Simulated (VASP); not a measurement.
These are PBE GGA, VASP's PBE PAW potentials (set 64) (plane waves; VASP) values and carry that method's errors.

VASP input:

**POSCAR**
```
MnPt
6.9529570
  0.4235893954   0.0000000000   0.0000000000
  0.0000000000   0.4235893954   0.0000000000
  0.0000000000   0.0000000000   0.5000000273
Mn Pt
1 1
Direct
  0.0000000000   0.0000000000   0.0000000000
  0.5000000000   0.5000000000   0.5000000000
```

### INCAR
```
! general
SYSTEM   =  MnPt
PREC     =  Accurate
ENCUT    =  400
LREAL    =  .FALSE.
LASPH    =  .TRUE.

! electronic loop
EDIFF    =  1E-6
NELM     =  100
ALGO     =  Normal
LMAXMIX  =  6

! smearing
ISMEAR   =  0
SIGMA    =  0.05

! functional
GGA      =  PE

! spin
ISPIN    =  2

! ions
ISIF     =  2

! output
LWAVE    =  .FALSE.
LCHARG   =  .FALSE.
LORBIT   =  11
```

### KPOINTS
```
Automatic mesh
0
Gamma
12 12 12
0 0 0
```

POTCAR, in this order: Mn_pv Pt (PBE.64 set). Program: vasp_std. The INCAR's line for the spin-polarised start is left out here.

What VASP printed:

**OSZICAR**
```
       N       E                     dE             d eps       ncg     rms          rms(c)
DAV:   1     0.152835494414E+03    0.15284E+03   -0.11327E+04 13816   0.126E+03
DAV:   2    -0.121712146563E+02   -0.16501E+03   -0.16004E+03 14197   0.336E+02
DAV:   3    -0.168714686846E+02   -0.47003E+01   -0.46327E+01 14740   0.652E+01
DAV:   4    -0.169212935441E+02   -0.49825E-01   -0.49793E-01 14664   0.654E+00
DAV:   5    -0.169222258560E+02   -0.93231E-03   -0.93230E-03 14649   0.929E-01    0.145E+01
DAV:   6    -0.170238447402E+02   -0.10162E+00   -0.22772E+01 13864   0.490E+01    0.162E+01
DAV:   7    -0.157562696988E+02    0.12676E+01   -0.10796E+01 14292   0.422E+01    0.683E+00
DAV:   8    -0.157701050195E+02   -0.13835E-01   -0.66103E-01 13826   0.831E+00    0.372E+00
DAV:   9    -0.157747041500E+02   -0.45991E-02   -0.74753E-02 13723   0.282E+00    0.223E+00
DAV:  10    -0.157700363843E+02    0.46678E-02   -0.14331E-02 14503   0.111E+00    0.780E-01
DAV:  11    -0.157701370365E+02   -0.10065E-03   -0.33552E-03 14065   0.457E-01    0.178E-01
DAV:  12    -0.157702610225E+02   -0.12399E-03   -0.25514E-04 13802   0.209E-01    0.633E-02
DAV:  13    -0.157702673723E+02   -0.63497E-05   -0.27807E-05 14125   0.595E-02    0.251E-02
DAV:  14    -0.157702663878E+02    0.98451E-06   -0.40597E-06 13490   0.208E-02
   1 F= -.15770266E+02 E0= -.15770021E+02  d E =-.491602E-03  mag=     4.4198
```

File OUTCAR:
```
------------------------ aborting loop because EDIFF is reached ----------------------------------------
  FORCE on cell =-STRESS in cart. coord.  units (eV):
  Direction    XX          YY          ZZ          XY          YZ          ZX
  --------------------------------------------------------------------------------------
  Total       -0.0732511     -0.0732511      0.0921562      0.0000000     -0.0000000      0.0000000
  in kB       -3.8918467     -3.8918467      4.8962783      0.0000000     -0.0000000      0.0000000
  external PRESSURE =      -0.9624717 kB  Pullay stress =       0.0000000 kB
  volume of cell :       30.16
      direct lattice vectors                 reciprocal lattice vectors
     2.945198852  0.000000000  0.000000000     0.339535648  0.000000000  0.000000000
     0.000000000  2.945198852  0.000000000     0.000000000  0.339535648  0.000000000
     0.000000000  0.000000000  3.476478690     0.000000000  0.000000000  0.287647384
 POSITION                                       TOTAL-FORCE (eV/Angst)
 -----------------------------------------------------------------------------------
      0.00000      0.00000      0.00000         0.000000      0.000000      0.000000
      1.47260      1.47260      1.73824         0.000000      0.000000      0.000000
 -----------------------------------------------------------------------------------
    total drift:                               -0.000000      0.000000      0.000000
  FREE ENERGIE OF THE ION-ELECTRON SYSTEM (eV)
  ---------------------------------------------------
  free  energy   TOTEN  =       -15.7702663878 eV

  energy  without entropy=      -15.7697747860  energy(sigma->0) =      -15.77002059

 total charge

# of ion       s       p       d       tot
------------------------------------------
    1        0.305   6.252   4.931  11.488
    2        0.691   0.557   8.068   9.316
--------------------------------------------------
tot          0.995   6.810  12.999  20.804

 magnetization (x)

# of ion       s       p       d       tot
------------------------------------------
    1        0.023   0.022   3.829   3.874
    2       -0.037  -0.025   0.451   0.390
--------------------------------------------------
tot         -0.014  -0.003   4.280   4.263
```
(Selected blocks of OUTCAR.)

The run has a spin-polarised start. Other spin orders were not tried in this run. The state found is ferromagnetic; real MnPt is an antiferromagnet, an order that this cell with one Mn atom cannot hold.

The structure comes from a computed database's MnPt entry (P4/mmm); how it stands against other phases isn't given here. It was relaxed first.
